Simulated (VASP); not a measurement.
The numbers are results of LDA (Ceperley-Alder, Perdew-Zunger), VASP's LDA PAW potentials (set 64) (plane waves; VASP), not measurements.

Input for VASP

### KPOINTS
```
Automatic mesh
0
Gamma
2 2 2
0 0 0
```

File POSCAR:
```
Zr
1
    3.2194220000     0.0000000000     0.0000000000
   -1.6097110000     2.7881020000     0.0000000000
    0.0000000000     0.0000000000    10.3585130000
Zr
4
Direct
 -0.0014270000   0.0047680000  -0.0010620000
  0.0035710000   0.0049800000   0.4997130000
  0.3425930000   0.6638300000   0.2518000000
  0.6552630000   0.3264230000   0.7495490000
```

### INCAR
```
! general
SYSTEM =Zr
PREC   =Accurate
ENCUT  =240
LREAL  =.FALSE.
LASPH  =.TRUE.   ! aspherical one-centre terms

! electronic loop
EDIFF  =1E-04   ! SCF stop (eV)
NELM   =100   ! most electronic steps
ALGO   =Normal
LMAXMIX=4   ! l cut-off of mixed one-centre charges

! smearing
ISMEAR =1   ! Methfessel-Paxton
SIGMA  =0.272   ! width (eV)

! ions
ISIF   =2   ! forces and stress, cell fixed

! output
LWAVE  =.FALSE.
LCHARG =.FALSE.
```

POTCAR, in this order: Zr_sv (LDA.64 set). Program: vasp_std.

Output

**OSZICAR**
```
       N       E                     dE             d eps       ncg     rms          rms(c)
DAV:   1     0.275108798884E+03    0.27511E+03   -0.17946E+04   504   0.100E+03
DAV:   2    -0.123386448112E+02   -0.28745E+03   -0.28076E+03   528   0.344E+02
DAV:   3    -0.392513177083E+02   -0.26913E+02   -0.26210E+02   744   0.650E+01
DAV:   4    -0.406831989301E+02   -0.14319E+01   -0.14223E+01   640   0.157E+01
DAV:   5    -0.407447098587E+02   -0.61511E-01   -0.60881E-01   648   0.244E+00    0.226E+01
DAV:   6    -0.394193274670E+02    0.13254E+01   -0.20077E+00   496   0.949E+00    0.916E+00
DAV:   7    -0.391790412895E+02    0.24029E+00   -0.11663E+00   628   0.629E+00    0.141E+00
DAV:   8    -0.391794699666E+02   -0.42868E-03   -0.12892E-01   564   0.184E+00    0.120E+00
DAV:   9    -0.391735625745E+02    0.59074E-02   -0.72647E-02   608   0.164E+00    0.302E-01
DAV:  10    -0.391720566528E+02    0.15059E-02   -0.78386E-03   584   0.712E-01    0.745E-02
DAV:  11    -0.391717632224E+02    0.29343E-03    0.12052E-03   476   0.209E-01    0.414E-02
DAV:  12    -0.391715569030E+02    0.20632E-03    0.17005E-03   368   0.861E-02    0.265E-02
DAV:  13    -0.391714377459E+02    0.11916E-03    0.11002E-03   316   0.424E-02    0.100E-02
DAV:  14    -0.391713773221E+02    0.60424E-04    0.60601E-04   272   0.191E-02
   1 F= -.39171377E+02 E0= -.39172877E+02  d E =0.449956E-02
```

**OUTCAR**
```
------------------------ aborting loop because EDIFF is reached ----------------------------------------
  FORCE on cell =-STRESS in cart. coord.  units (eV):
  Direction    XX          YY          ZZ          XY          YZ          ZX
  --------------------------------------------------------------------------------------
  Total      -19.1038251    -19.0988211     10.4454439     -0.0882893      0.0262381     -0.0342632
  in kB     -329.1902285   -329.1040003    179.9921243     -1.5213698      0.4521248     -0.5904114
  external PRESSURE =    -159.4340348 kB  Pullay stress =       0.0000000 kB
  volume of cell :       92.98
      direct lattice vectors                 reciprocal lattice vectors
     3.219422000  0.000000000  0.000000000     0.310614763  0.179333468  0.000000000
    -1.609711000  2.788102000  0.000000000     0.000000000  0.358666935  0.000000000
     0.000000000  0.000000000 10.358513000     0.000000000  0.000000000  0.096538953
 POSITION                                       TOTAL-FORCE (eV/Angst)
 -----------------------------------------------------------------------------------
      3.20715      0.01329     10.34751        -0.038754      0.061121      0.056159
      0.00348      0.01388      5.17628        -0.005676      0.066387      0.025732
      0.03438      1.85083      2.60827         0.098946     -0.051075     -0.079547
      1.58412      0.91010      7.76421        -0.054516     -0.076433     -0.002344
 -----------------------------------------------------------------------------------
    total drift:                                0.000092     -0.000544     -0.000163
  FREE ENERGIE OF THE ION-ELECTRON SYSTEM (eV)
  ---------------------------------------------------
  free  energy   TOTEN  =       -39.1713773221 eV

  energy  without entropy=      -39.1758768778  energy(sigma->0) =      -39.17287717
```
(Selected blocks of OUTCAR.)

**OUTCAR**
```
 val. band max:        9.3079358414   @ k =   0.0000   0.0000   0.5000

 cond. band min:       9.4243669978   @ k =   0.5000   0.5000   0.0000


 Fermi energy:         9.3526717975

 k-point     1 :       0.0000    0.0000    0.0000
  band No.  band energies     occupation
      1     -39.6706      2.00000
      2     -39.6268      2.00000
      3     -39.5157      2.00000
      4     -39.4758      2.00000
      5     -18.2639      2.00000
      6     -17.8459      2.00000
      7     -17.6801      2.00000
      8     -17.5126      2.00000
      9     -17.5068      2.00000
     10     -17.4655      2.00000
     11     -17.4645      2.00000
     12     -17.3923      2.00000
     13     -17.3913      2.00000
     14     -17.3548      2.00000
     15     -17.3467      2.00000
     16     -17.2305      2.00000
     17       3.2365      2.00000
     18       4.8840      2.00000
     19       4.9354      2.00000
     20       5.8114      2.00000
     21       8.8261      2.01955
     22       8.9225      2.04783
     23       9.4407      0.48262
     24       9.4472      0.44955
     25       9.5335      0.10611
     26       9.5433      0.07974
     27       9.8064     -0.03991
     28      10.0141     -0.00313

 k-point     2 :       0.5000    0.0000    0.0000
  band No.  band energies     occupation
      1     -39.5523      2.00000
      2     -39.5308      2.00000
      3     -39.4276      2.00000
      4     -39.4152      2.00000
      5     -18.3087      2.00000
      6     -18.2910      2.00000
      7     -18.1394      2.00000
      8     -18.1144      2.00000
      9     -17.7818      2.00000
     10     -17.7199      2.00000
     11     -17.6354      2.00000
     12     -17.5766      2.00000
     13     -17.5639      2.00000
     14     -17.5539      2.00000
     15     -17.4737      2.00000
     16     -17.3873      2.00000
     17       5.7727      2.00000
     18       5.7854      2.00000
     19       6.2717      2.00000
     20       6.6677      2.00000
...
```

At this cut-off the stress carries a Pulay error, which pulls relaxed volumes low.

The structure was generated: Zr was put into a double-hcp cell (four layers), not its stable hcp phase. The cell was not relaxed at this level, atoms are displaced from their ideal sites. The k-mesh is coarse (spacing up to 1.13 per Å, 2π included), so the energy and the strongly anisotropic stress are not converged. Zr is a metal: the gap between the printed band edges comes only from the few k-points. The run is one of a series of settings (EDIFF = 1E-04, ENCUT = 240, GGA removed, ISMEAR = 1, SIGMA = 0.272, KPOINTS 2×2×2 Γ-centred mesh, POTCAR Zr_sv (LDA.64 set) against the base run), some of them coarse on purpose. VASP warned that the highest band is occupied, so more bands are needed.
